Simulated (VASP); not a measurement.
All values below come from r2SCAN meta-GGA, VASP's PBE PAW potentials (set 64) (plane waves; VASP).

The input files of a VASP run:

File KPOINTS:
```
kpoints
0
Gamma
 9 9 9
```

**KPOINTS_OPT**
```
k-points along high-symmetry lines
10
Line-mode
Reciprocal
  0.000000   0.000000   0.000000 ! GAMMA
  0.500000   0.000000   0.500000 ! X

  0.500000   0.000000   0.500000 ! X
  0.625000   0.250000   0.625000 ! U

  0.375000   0.375000   0.750000 ! K
  0.000000   0.000000   0.000000 ! GAMMA

  0.000000   0.000000   0.000000 ! GAMMA
  0.500000   0.500000   0.500000 ! L

  0.500000   0.500000   0.500000 ! L
  0.500000   0.250000   0.750000 ! W

  0.500000   0.250000   0.750000 ! W
  0.500000   0.000000   0.500000 ! X
```

### POSCAR
```
SnS
1
   -0.0000000000     2.9036191256     2.9036191256
    2.9036191256     0.0000000000     2.9036191256
    2.9036191256     2.9036191256    -0.0000000000
Sn S
1 1
Direct
  0.0000000000   0.0000000000   0.0000000000
  0.5000000000   0.5000000000   0.5000000000
```

INCAR:
```
! general
SYSTEM  = SnS
PREC    = Accurate
ENCUT   = 400
LREAL   = .False.
LASPH   = .True.

! electronic loop
EDIFF   = 1E-7
NELM    = 100
ALGO    = Normal
LMAXMIX = 4
LMIXTAU = .True.

! smearing
ISMEAR  = -5

! functional
METAGGA = R2SCAN

! ions
ISIF    = 2

! output
LWAVE   = .False.
LCHARG  = .False.
LORBIT  = 11
NEDOS   = 601
```

POTCAR, in this order: Sn_d S (PBE.64 set). Program: vasp_std.

Problem. What will the output report for the number of irreducible k-points (NKPTS), number of bands (NBANDS), largest plane-wave count, number of space-group operations, FFT grid (NGX, NGY, NGZ)?

Solution. 
```yaml
number of irreducible k-points (NKPTS): 35
number of bands (NBANDS): 14
largest_plane_wave_count: 907
number_of_space_group_operations: 48
FFT grid (NGX, NGY, NGZ): 28 × 28 × 28
```

The structure was generated: SnS was put into the rock salt type (Fm-3m), which need not be its known phase. It was relaxed first, which changed the volume by +34 %.
